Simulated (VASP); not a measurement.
Write the native input for VASP 6.6.1 that does the following.

- Task: single point
- Functional: PBE
- Dispersion: D3(BJ)
- Potentials or basis: VASP PAW PBE potentials, release 64 (Pd, S)
- Cutoff: 520 eV
- k mesh: 9 × 9 × 1
- Occupations: gaussian, width 0.02 eV
- Spin: no spin polarisation
- Dipole correction: yes
- Further INCAR settings: ALGO = Normal; EDIFF = 1e-07; NBANDS = 18

The structure of PdS2 lies in POSCAR:

```
PdS2
1.0
    3.5116056097      0.0000000000      0.0000000000
   -1.7558028048      3.0411396661      0.0000000000
    0.0000000000      0.0000000000     32.0000000000
Pd S
1 2
Direct
    0.0000000000      0.0000000000      0.5000000000
    0.3333333333      0.6666666667      0.5393065455
    0.6666666667      0.3333333333      0.4606934545
```

The cell was built by a generator and needn't be a form met in nature.

These files were run (other wordings do the same):

INCAR

```
  ALGO = Normal
  DIPOL = 0.5 0.5 0.500
  EDIFF = 1E-7
  ENCUT = 520
  GGA = PE
  IDIPOL = 3
  ISIF = 2
  ISMEAR = 0
  IVDW = 12
  LASPH = T
  LCHARG = T
  LDIPOL = T
  LELF = T
  LREAL = F
  LVACPOTAV = T
  LVHAR = T
  LWAVE = F
  NBANDS = 18
  NELM = 80
  PREC = Accurate
  SIGMA = 0.02
```

KPOINTS

```
k-points
0
Gamma
  9 9 1
```

Potentials or basis: VASP PAW PBE potentials, release 64 (Pd, S).

The run is started by

```console
$ cat potpaw_PBE.64/Pd/POTCAR potpaw_PBE.64/S/POTCAR > POTCAR
$ mpirun -np 1 vasp_std > vasp.out
```

Results of the run:

```json
{
  "Largest force": "0.028 eV/Å",
  "Band gap on the k mesh": "1.21 eV, indirect (least direct gap 1.45 eV)",
  "Dispersion energy per atom": "-0.263 eV",
  "Ionisation potential of the upper face": "6.27 eV"
}
```

Run time: 2.4 min on 1 thread of Intel(R) Xeon(R) Platinum 8488C (Sapphire Rapids), on a shared host, peak memory 0.47 GiB.
